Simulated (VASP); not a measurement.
PbS (rock salt): the mBJ gap over mesh and path against the volume, with the cell scaled uniformly; PBEsol's own equilibrium is at 25.672 Å³/atom. VASP (PAW), 400 eV cut-off, 9×9×9 Γ-centred mesh, Gaussian smearing of 0.050 eV, potentials Pb_d S. mBJ is a potential without an energy functional, so only the levels count. Spin–orbit coupling is left out; in lead compounds such as this it lowers the gap markedly.  Fit the value as a straight line in ln V.

| V (Å³/atom) | mBJ gap over mesh and path (eV) |
|---|---|
| 22.591 | 0.378 |
| 23.361 | 0.565 |
| 24.131 | 0.732 |
| 24.902 | 0.880 |
| 25.672 | 1.011 |
| 26.442 | 1.127 |

Task: Fit the rows as the text says and predict the value at 27.212.

Result: The slope against ln V is 4.76 eV, the volume deformation potential of this gap. The line misses the rows by up to 0.022 and gives 1.285 at 27.212. The run gave 1.230, -0.055 from the line, so the form doesn't hold that far.

Left out are failed runs and those whose mesh is unfit for this quantity.

The compound is PbS in the rock salt structure.
